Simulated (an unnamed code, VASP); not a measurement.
**GaAs: VASP beside the unnamed code**

Aim: how closely do two programs agree when they are given the same cell, functional and k mesh? The cell is generated by rule, not measured, and may not be a known phase. Of the first pair: The structure shown is the start of the unnamed-code relaxation below; VASP solves that cell, so the two are compared at the walk's first step.

Main program and level: unnamed code; plane waves, with VASP 6.6.1 beside it; r2SCAN.

### Step 1. Starting point

Symmetry: R3m, No. 160, trigonal system. Conventional cell: a = 3.896 Å, b = 3.896 Å, c = 10.251 Å, α = 90.00°, β = 90.00°, γ = 120.00°. Nearest to Ga lie 4 As at 2.41 to 2.56 Å. As has 4 Ga at 2.41 to 2.56 Å nearest. Farther neighbours are not listed.

### Step 2. The unnamed code: relaxation, r2SCAN

The unnamed code runs on its default PAW (the set named soft_2) files.

The two programs are compared at the cell with which this relaxation starts, whose forces are those of its first step.

Input file input.yaml:

```yaml
crystal:
  lattice:
    - [3.896, 0.0, 0.0]
    - [-1.948, 3.3740349731, 0.0]
    - [0.0, 0.0, 10.2505482175]
  atoms:
    - { symbol: Ga, position: [0.0, 0.0, 0.0] }
    - { symbol: As, position: [0.0, 0.0, 0.25] }
    - { symbol: Ga, position: [0.3333333333, 0.6666666667, 0.3333333333] }
    - { symbol: As, position: [0.3333333333, 0.6666666667, 0.5833333333] }
    - { symbol: Ga, position: [0.6666666667, 0.3333333333, 0.6666666667] }
    - { symbol: As, position: [0.6666666667, 0.3333333333, 0.9166666667] }
kpoints:
  mp_grid: { grid: [8, 8, 4] }
scf:
  occupations: { method: fixed }
  max_iter: 120
hamiltonian:
  xc: r2scan
output: {}
relax:
  f_tol: 0.01
  max_steps: 40
  cell: { fix: [a, b, angles] }
```

Command:

```console
$ dft run input.yaml --threads 4 --pin off --max-ram 10240MiB --backend cpu --events-out ev --progress --plain --runs-dir out
```

Numbers of over 12 decimals in the logs are rounded to 6 here.

The program printed:

```text
Engine: dft, x86_64-unknown-linux-gnu
Pseudopotentials: kind: paw
Pseudopotential: Ga, paw, valence charge 13, recommended cutoff 500 eV (meta_gga), Ga.paw
Pseudopotential: As, paw, valence charge 15, recommended cutoff 500 eV (meta_gga), As.paw
Functional definition: r2SCAN
  parameter k0 = 0.174
  parameter k1 = 0.065
  parameter a1 = 4.9479
  exchange = r2scan_x(k0 = k0, k1 = k1, a1 = a1)
  correlation = r2scan_c
Crystal: 6 atoms, lattice volume = 134.746 Å³
Basis set: ecut = 500 eV, 3403 PW (Γ), exchange–correlation on 120×120×300 points (64 copies of the dense FFT grid, shifted against one another)
Bands: 51, of which v1, the nominal top of the filled ones, is band 42 counted from 1 (41 counted from 0)
Symmetry: 18 space group operations
Space group: R3m (ITA 160), of the structure as read, at distance tolerance 5.1e-5 Å
k-points: 35 of 256 (time reversal used)
Non-local potential: Ga, projectors of the file, l = 0: 2, l = 1: 2, l = 2: 3, l = 3: 1
Non-local potential: As, projectors of the file, l = 0: 2, l = 1: 2, l = 2: 3, l = 3: 1
PAW form: soft (Blöchl's): semilocal exchange-correlation on the pseudo side does not see the compensation charge
PAW frozen core: Ga, regenerated for the run's functional (the file was generated under x = pbe(κ = 0.804, μ = 0.219515), c = pbe(β = 0.066725))
PAW frozen core: As, regenerated for the run's functional (the file was generated under x = pbe(κ = 0.804, μ = 0.219515), c = pbe(β = 0.066725))
PAW one-centre angular grid: Ga, 590 points (default); XC on 160 Gauss nodes
PAW one-centre angular grid: As, 590 points (default); XC on 160 Gauss nodes
Initial density: superposition of atomic densities (neutral atoms: chi_scale 0, normalization atom), corrected by the library's trained network
Initial wavefunctions: pseudopotential atomic-orbital guess
Functional: x = r2scan, c = r2scan; τ floored in thin density (d = 2e-4 eV/Å³)
SCF iter   1: F=—  HF=-25967.013388 eV  |F-HF|=—  |Δ(HF+E_count)|=         —  Δρ=8.11e-3  dr2=3.36e-2  dr2_τ=1.40e-2  ethr=1.77e-3  ⟨swp⟩=4.9  Hψ=5487  notcnv=0  defer=226
preconditioner: auto → Resta (q_TF=auto, 2.522 Å⁻¹)  ε∞=3.3  [insulator: Δε(μ)=0.763 eV  Ē_g=15.504 eV  n_scr=38 (ndim 8)  ℏωp=23.5 eV  f_vac=0.086  ε∞_Penn≈3.3]
SCF iter   2: F=—  HF=-25967.042355 eV  |F-HF|=—  |Δ(HF+E_count)|=   2.90e-2  Δρ=1.99e-3  dr2=3.55e-3  dr2_τ=1.20e-4  ethr=3.99e-5  ⟨swp⟩=3.0  Hψ=3679  notcnv=0  defer=241
SCF iter   3: F=—  HF=-25967.041855 eV  |F-HF|=—  |Δ(HF+E_count)|=   5.00e-4  Δρ=1.78e-3  dr2=1.92e-3  dr2_τ=1.01e-5  ethr=4.23e-6  ⟨swp⟩=2.0  Hψ=2693  notcnv=0  defer=204
automatic band count: iteration 3 solves 50 bands in place of 51: the levels show a gap, and the empty bands left out lie too high to hold charge; the band table lists the bands solved (type scf.n_extra_bands for more)
SCF iter   4: F=—  HF=-25967.042217 eV  |F-HF|=—  |Δ(HF+E_count)|=   3.62e-4  Δρ=2.68e-4  dr2=8.31e-5  dr2_τ=1.90e-6  ethr=2.29e-6  ⟨swp⟩=3.0  Hψ=3218  notcnv=0  defer=204
SCF iter   5: F=—  HF=-25967.042090 eV  |F-HF|=—  |Δ(HF+E_count)|=   1.27e-4  Δρ=9.96e-5  dr2=1.09e-5  dr2_τ=2.70e-7  ethr=9.89e-8  ⟨swp⟩=2.0  Hψ=3142  notcnv=0  defer=136
SCF iter   6: F=—  HF=-25967.042099 eV  |F-HF|=—  |Δ(HF+E_count)|=   8.94e-6  Δρ=3.53e-5  dr2=2.82e-6  dr2_τ=2.66e-8  ethr=1.30e-8  ⟨swp⟩=2.0  Hψ=2617  notcnv=0  defer=127
SCF iter   7: F=—  HF=-25967.042100 eV  |F-HF|=—  |Δ(HF+E_count)|=   9.57e-7  Δρ=1.05e-5  dr2=2.65e-7  dr2_τ=1.30e-9  ethr=3.36e-9  ⟨swp⟩=2.0  Hψ=2092  notcnv=0  defer=135
SCF iter   8: F=-25967.042100 eV  HF=-25967.042100 eV  |F-HF|=2.00e-10  |Δ(HF+E_count)|=   2.86e-8  Δρ=1.15e-6  dr2=2.72e-9  dr2_τ=2.35e-11  ethr=1.19e-10  ⟨swp⟩=4.0  Hψ=6242  notcnv=0
SCF 1 converged in 8 iterations: F = -25967.042100 eV  dr2 = 2.72e-9
  greatest PAW one-centre occupation: 0.999 electrons in one spin orbital (limit 2), on the As atom at site 5 (counted from 0), in its partial waves of l = 2
relax step   1: F+E_penalty+E_count = -25967.04210017 eV  Δ(F+E_penalty+E_count) = +0.000e0 eV  max|allowed force component| = 4.456e-1 eV/Å  Δτ_max = 0.0000 Å  P = +1.579 GPa  Ω = 134.746 Å³  fix = [a, b, alpha, beta, gamma]  reactions: a +5.142, b +5.142 GPa  (8 SCF iters, dr2 threshold 1.00e-7 eV, accepted)
[...]
relax step   2: F+E_penalty+E_count = -25967.14630308 eV  Δ(F+E_penalty+E_count) = -1.042e-1 eV  max|allowed force component| = 1.254e-1 eV/Å  Δτ_max = 0.0113 Å  P = +3.877 GPa  Ω = 130.193 Å³  energy of the carried Pulay correction = +1.140e-3 eV  fix = [a, b, alpha, beta, gamma]  reactions: a +5.724, b +5.724 GPa  (7 SCF iters, dr2 threshold 6.00e-7 eV, accepted)
[...]
relax step   3: F+E_penalty+E_count = -25967.14911705 eV  Δ(F+E_penalty+E_count) = -2.814e-3 eV  max|allowed force component| = 3.136e-2 eV/Å  Δτ_max = 0.0095 Å  P = +3.518 GPa  Ω = 130.628 Å³  energy of the carried Pulay correction = +1.030e-3 eV  fix = [a, b, alpha, beta, gamma]  reactions: a +5.258, b +5.258 GPa  (5 SCF iters, dr2 threshold 6.00e-7 eV, accepted)
[...]
relax step   4: F+E_penalty+E_count = -25967.14927591 eV  Δ(F+E_penalty+E_count) = -1.589e-4 eV  max|allowed force component| = 1.462e-3 eV/Å  Δτ_max = 0.0018 Å  P = +3.548 GPa  Ω = 130.604 Å³  energy of the carried Pulay correction = +1.036e-3 eV  fix = [a, b, alpha, beta, gamma]  reactions: a +5.332, b +5.332 GPa  (4 SCF iters, dr2 threshold 6.15e-8 eV, accepted)
[...]
relax step   5: F+E_penalty+E_count = -25967.14837596 eV  Δ(F+E_penalty+E_count) = +8.999e-4 eV  max|allowed force component| = 1.374e-3 eV/Å  Δτ_max = 0.0000 Å  P = +3.542 GPa  Ω = 130.604 Å³  fix = [a, b, alpha, beta, gamma]  reactions: a +5.328, b +5.328 GPa  stress off target by 2.93e-2 GPa on what of the cell is left free  SCF on the basis re-selected at this cell (its energy is not comparable with the rows above)  (7 SCF iters)
basis re-selected at this cell: Δ(F+E_penalty+E_count) = +8.999e-4 eV, ΔP = -0.006 GPa vs the last step (what re-selecting the basis moved, of the pressure what is left beyond the Pulay correction that the steps carried, after the strain that the cell walked since its last selection, with what the two solves' SCF thresholds leave and, on support functions, any second-order correction that the steps lacked; it is no m [...]
SCF converged after 7 iterations
Free energy (F): -25967.148376 eV
Harris-Foulkes:  -25967.148376 eV  (|F-HF|=1.82e-11)
Internal energy: -25967.148376 eV  (E = F + TS)
E sigma→0 (E₀):  -25967.148376 eV
Fermi energy:    8.580770 eV
--- Per-component energies (eV) ---
  E_band       = -956.128254
  E_kinetic    = 659.149304
  E_local      = -11593.496560  (includes V_loc(G=0)·N_el)
  E_nonlocal   = -729.017584
  E_hartree    = 5867.128426
  E_xc         = -411.764228
  E_vxc        = -434.435200  (∫ρ·V_xc dr)
  E_paw        = -11555.145351  (= ΣΔE_a)
  E_vpaw       = -615.204933  (= ΣTr[D̂ρ^β])
  E_aug_tail   = -0.000135  (compensation charges beyond the density's cutoff)
  E_vtau       = 22.619716  (kinetic-family band-sum trace: ∫τ·v_τ [+ j·A + Jᵃ·Aᵃ] dr)
  E_ewald      = -8197.670816
  E_core_change = -6.331433  (= ΣΔE_core)
  E_smearing   = -0.000000  (= −TS)
  E_closure    = 0.000000  (closes the sum)
  Σ components = -25967.148376   (vs F -25967.148376, Δ=0.00e0)
--- Forces (eV/Å), atoms counted from 1 ---
  atom   1  Ga     0.00000000    -0.00000000     0.00137440
  atom   2  As    -0.00000000     0.00000000    -0.00137439
  atom   3  Ga     0.00000000    -0.00000000     0.00137440
  atom   4  As     0.00000000     0.00000000    -0.00137439
  atom   5  Ga     0.00000000    -0.00000000     0.00137440
  atom   6  As     0.00000000     0.00000000    -0.00137439
  max |Σ_I F_I| component: 3.56e-8 eV/Å
--- Stress (GPa, compression-positive) ---
        5.327856       0.000000      -0.000000
       -0.000000       5.327856       0.000000
       -0.000000       0.000000      -0.029336
  P = ⅓ Tr σ = 3.5421 GPa (35.421 kbar)
--- Relaxed structure (4 steps of the walk, 4 accepted, 1 SCFs on fresh bases) ---
  F+E_penalty+E_count = -25967.14837596 eV   max|allowed force component| = 1.374e-3 eV/Å   (the final SCF, on the basis selected at the relaxed cell)
  cell:  # Å, volume = 130.6040 Å³
    - [3.896000, 0, 0]
    - [-1.948000, 3.374035, 0]
    - [0, 0, 9.935459]
  atoms:
    - { symbol: Ga, position: [7.232098638325495e-19, 0, 0.00185689] }
    - { symbol: As, position: [-7.232098638325494e-19, 0, 0.248143] }
    - { symbol: Ga, position: [0.333333, 0.666667, 0.335190] }
    - { symbol: As, position: [0.333333, 0.666667, 0.581476] }
    - { symbol: Ga, position: [0.666667, 0.333333, 0.668524] }
    - { symbol: As, position: [0.666667, 0.333333, 0.914810] }
```

Elapsed: 26 s, on 4 threads of Intel Xeon Platinum 8488C (Sapphire Rapids), shared host; peak memory 0.84 GiB.

### Step 3. VASP: single point, r2SCAN, start cell, pair 1

The same cell, functional and mesh now go to VASP, with its own data sets.

Lines of VASP's logs that name or quote its potential files are left out.

Input file INCAR:

```
SYSTEM = GaAs
PREC = Accurate
ENCUT = 440
EDIFF = 1E-06
NELM = 120
ISMEAR = 0
SIGMA = 0.01
LREAL = .FALSE.
ALGO = Normal
METAGGA = R2SCAN
LASPH = .TRUE.
NBANDS = 33
LORBIT = 11
LWAVE = .FALSE.
LCHARG = .FALSE.
ISIF = 2
GGA_COMPAT = .FALSE.
EFERMI = MIDGAP
LMIXTAU = .TRUE.
KPAR = 2
```

Input file POSCAR:

```
GaAs
1.0
    3.8960000000      0.0000000000      0.0000000000
   -1.9480000000      3.3740350000      0.0000000000
    0.0000000000      0.0000000000     10.2505480000
Ga As
3 3
Direct
    0.0000000000      0.0000000000      0.0000000000
    0.3333333827      0.6666667655      0.3333333008
    0.6666666173      0.3333332345      0.6666666992
    0.0000000000      0.0000000000      0.2500000000
    0.3333333827      0.6666667655      0.5833333008
    0.6666666173      0.3333332345      0.9166666992
```

Input file KPOINTS:

```
Automatic mesh
0
Gamma
8 8 4
0 0 0
```

Potentials, in the order of the species: Ga_d and As (PBE family, release 64).

Command:

```console
$ mpirun -np 2 vasp_std
```

The program printed:

```text
[banner, memory and clock lines left out]
running    2 mpi-ranks, on    1 nodes
 distrk:  each k-point on    1 cores,    2 groups
 distr:  one band on    1 cores,    1 groups

 POSCAR found type information on POSCAR GaAs
 POSCAR found :  2 types and       6 ions
|                                                                             |
|               ----> ADVICE to this user running VASP <----                  |
|                                                                             |
|     You enforced a specific xc type in the INCAR file but a different       |
|     [... a line on the potential file left out ...]
|     I HOPE YOU KNOW WHAT YOU ARE DOING!                                     |
|                                                                             |

 LDA part: xc-table for (None), standard interpolation
 POSCAR, INCAR and KPOINTS ok, starting setup
 FFT: planning ... GRIDC
 FFT: planning ... GRID_SOFT
 FFT: planning ... GRID
 WAVECAR not read
 entering main loop
       N       E                     dE             d eps       ncg     rms          rms(c)
DAV:   1     0.337756412243E+03    0.33776E+03   -0.24359E+04  2375   0.217E+03
DAV:   2    -0.327558895424E+02   -0.37051E+03   -0.36230E+03  2486   0.506E+02
DAV:   3    -0.848871213297E+02   -0.52131E+02   -0.50823E+02  2702   0.149E+02
DAV:   4    -0.871460352592E+02   -0.22589E+01   -0.22501E+01  2875   0.327E+01
DAV:   5    -0.871917176324E+02   -0.45682E-01   -0.45641E-01  2776   0.441E+00    0.562E+00
DAV:   6    -0.848773743589E+02    0.23143E+01   -0.16274E+00  3267   0.175E+01    0.322E+00
DAV:   7    -0.799489942985E+02    0.49284E+01   -0.93523E-01  2379   0.546E+00    0.148E+00
DAV:   8    -0.813697513256E+02   -0.14208E+01   -0.11037E+00  2468   0.514E+00    0.679E-01
DAV:   9    -0.809004791937E+02    0.46927E+00   -0.11337E-01  2565   0.303E+00    0.416E-01
DAV:  10    -0.809156251480E+02   -0.15146E-01   -0.62027E-02  2401   0.172E+00    0.282E-01
DAV:  11    -0.809105886138E+02    0.50365E-02   -0.13803E-01  2353   0.252E+00    0.882E-02
DAV:  12    -0.809274408682E+02   -0.16852E-01   -0.11607E-02  2657   0.884E-01    0.125E-01
DAV:  13    -0.808548145121E+02    0.72626E-01   -0.30479E-02  2416   0.989E-01    0.196E-01
DAV:  14    -0.809233766825E+02   -0.68562E-01   -0.83871E-02  2341   0.186E+00    0.834E-02
DAV:  15    -0.809313896965E+02   -0.80130E-02   -0.54284E-03  2615   0.476E-01    0.586E-02
DAV:  16    -0.809320087339E+02   -0.61904E-03   -0.61650E-04  2614   0.175E-01    0.637E-02
DAV:  17    -0.809320579197E+02   -0.49186E-04   -0.14507E-05  2791   0.363E-02    0.536E-02
DAV:  18    -0.809320726947E+02   -0.14775E-04   -0.80814E-05  2887   0.539E-02    0.345E-02
DAV:  19    -0.809320820480E+02   -0.93534E-05   -0.80710E-06  2779   0.171E-02    0.321E-02
DAV:  20    -0.809320855580E+02   -0.35100E-05   -0.54788E-06  2122   0.135E-02    0.235E-02
DAV:  21    -0.809321159365E+02   -0.30379E-04   -0.25569E-05  2228   0.229E-02    0.779E-03
DAV:  22    -0.809321192843E+02   -0.33478E-05   -0.83805E-06  2683   0.158E-02    0.739E-03
DAV:  23    -0.809321251644E+02   -0.58801E-05   -0.11389E-06  1362   0.916E-03    0.273E-03
DAV:  24    -0.809321258497E+02   -0.68532E-06   -0.45944E-07  1281   0.470E-03
   1 F= -.80932126E+02 E0= -.80932126E+02  d E =0.000000E+00
```

Hardware: 2 MPI ranks of Intel Xeon 6975P-C (Granite Rapids), shared host.

[end of part 1 of 2]

[Lines on the potential files, build, host, timing and source positions are cut from VASP's logs without a mark.]

[Logs are printed without paths, hosts, clocks, repeated set-up lines and the standing remarks that a program may print on its own settings, such as how far it seeks lower states.]

[Hosts, paths, dates, database ids (printed as entryN), source tags and the programs' standing remarks are cut or masked in the printed files.]

[VASP runs that did not converge can be left out without a line of their own.]
